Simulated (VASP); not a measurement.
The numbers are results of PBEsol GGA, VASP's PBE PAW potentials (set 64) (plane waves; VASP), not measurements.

VASP input:

### POSCAR
```
ZrO2
1
    3.5910608791     0.0000000000     0.0000000000
    0.0000000000     3.5910608791     0.0000000000
   -0.0000000000     0.0000000000     5.1785575153
Zr O
2 4
Direct
  0.0000000000   0.0000000000   0.0000000000
  0.5000000000   0.5000000000   0.5000000000
  1.0000000000   0.5000000000   0.3002801212
  1.0000000000   0.5000000000   0.8002801212
  0.5000000000   0.0000000000   0.1997198788
  0.5000000000   0.0000000000   0.6997198788
```

KPOINTS:
```
Automatic mesh
0
Gamma
6 6 4
0 0 0
```

INCAR:
```
SYSTEM = ZrO2
PREC = Accurate
ENCUT = 520
EDIFF = 1E-6
NELM = 100
ALGO = Normal
LREAL = .FALSE.
LASPH = .TRUE.
ISMEAR = 0
SIGMA = 0.05
GGA = PS
LMAXMIX = 4
LWAVE = .FALSE.
LCHARG = .FALSE.
IBRION = 2
ISIF = 3
NSW = 60
EDIFFG = -0.02
```

POTCAR, in this order: Zr_sv O (PBE.64 set). Program: vasp_std.

Problem. Predict the energy per atom (σ→0) of the relaxed cell.

Solution. 
- energy per atom (σ→0): -9.996 eV/atom

### OSZICAR
```
...
       N       E                     dE             d eps       ncg     rms          rms(c)
DAV:   1    -0.599733329813E+02    0.43758E-03   -0.11038E+00  1680   0.689E+00    0.210E-01
DAV:   2    -0.599745537409E+02   -0.12208E-02   -0.20382E-02  1976   0.875E-01    0.130E-01
DAV:   3    -0.599742582776E+02    0.29546E-03   -0.93763E-04  2208   0.223E-01    0.838E-02
DAV:   4    -0.599742347671E+02    0.23511E-04   -0.18640E-04  2328   0.911E-02    0.469E-02
DAV:   5    -0.599742392067E+02   -0.44396E-05   -0.20297E-05  2040   0.295E-02    0.127E-02
DAV:   6    -0.599742396550E+02   -0.44828E-06   -0.36278E-06  1404   0.131E-02
   5 F= -.59974240E+02 E0= -.59974240E+02  d E =-.775495E-03
```

The structure comes from a computed database's ZrO2 entry (P4_2/nmc); how it stands against other phases isn't given here. This run relaxes it. Symmetry was kept, so distortions that lower it aren't found. The start is the result of an earlier pass.
